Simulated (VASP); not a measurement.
Here is the system:

```xyz
1
Lattice="0.0000 3.0092 3.0092 3.0092 0.0000 3.0092 3.0092 3.0092 0.0000" Properties=species:S:1:pos:R:3 pbc="T T T"
Sr     0.0000     0.0000     0.0000
```

All values below come from PBE GGA, VASP's PBE PAW potentials (set 64) (plane waves; VASP 6.6.1). Settings: 480 eV cut-off, 12×12×12 Γ-centred mesh, Gaussian smearing of 0.050 eV, potentials Sr_sv.

Each row applies one change to this cell, which was relaxed at other settings and keeps the small stress of the first row; at a fixed cut-off the stress holds a Pulay part, so it need not integrate to ΔE exactly. Stress is in GPa, positive when the cell is compressed.

```
change                      ΔE (meV/atom)    σxx    σyy    σzz  largest shear component, with its sign (GPa)  largest force (eV/Å)
--------------------------  -------------  -----  -----  -----  --------------------------------------------  --------------------
none                                  0.0   0.00   0.00   0.00                                          0.00                 0.000
isotropic strain of +0.5 %            0.5  -0.18  -0.18  -0.18                                          0.00                 0.000
isotropic strain of -0.5 %            0.4   0.18   0.18   0.18                                          0.00                 0.000
isotropic strain of +1.0 %            1.9  -0.33  -0.33  -0.33                                          0.00                 0.000
isotropic strain of -1.0 %            1.8   0.38   0.38   0.38                                          0.00                 0.000
isotropic strain of +1.5 %              ?      ?      ?      ?                                             ?                     ?
isotropic strain of -1.5 %            4.3   0.59   0.59   0.59                                          0.00                 0.000
isotropic strain of +2.0 %              ?      ?      ?      ?                                             ?                     ?
isotropic strain of -2.0 %            7.7   0.81   0.81   0.81                                          0.00                 0.000
isotropic strain of +2.5 %           10.6  -0.75  -0.75  -0.75                                          0.00                 0.000
isotropic strain of -2.5 %           12.3   1.05   1.05   1.05                                          0.00                 0.000
isotropic strain of +3.0 %           14.9  -0.87  -0.87  -0.87                                          0.00                 0.000
isotropic strain of -3.0 %           18.0   1.30   1.30   1.30                                          0.00                 0.000
```

### Question
Some entries are withheld; supply them.

### Answer

- isotropic strain of +2.0 %, ΔE (meV/atom): 7.0
- isotropic strain of +2.0 %, σxx: -0.62
- isotropic strain of +2.0 %, σyy: -0.62
- isotropic strain of +2.0 %, σzz: -0.62
- isotropic strain of +2.0 %, largest shear component, with its sign (GPa): 0.00
- isotropic strain of +2.0 %, largest force (eV/Å): 0.000
- isotropic strain of +1.5 %, ΔE (meV/atom): 4.1
- isotropic strain of +1.5 %, σxx: -0.48
- isotropic strain of +1.5 %, σyy: -0.48
- isotropic strain of +1.5 %, σzz: -0.48
- isotropic strain of +1.5 %, largest shear component, with its sign (GPa): 0.00
- isotropic strain of +1.5 %, largest force (eV/Å): 0.000

Failed runs are left out, and for metals the shear rows, which the mesh's noise covers.

The compound is Sr in the fcc structure.
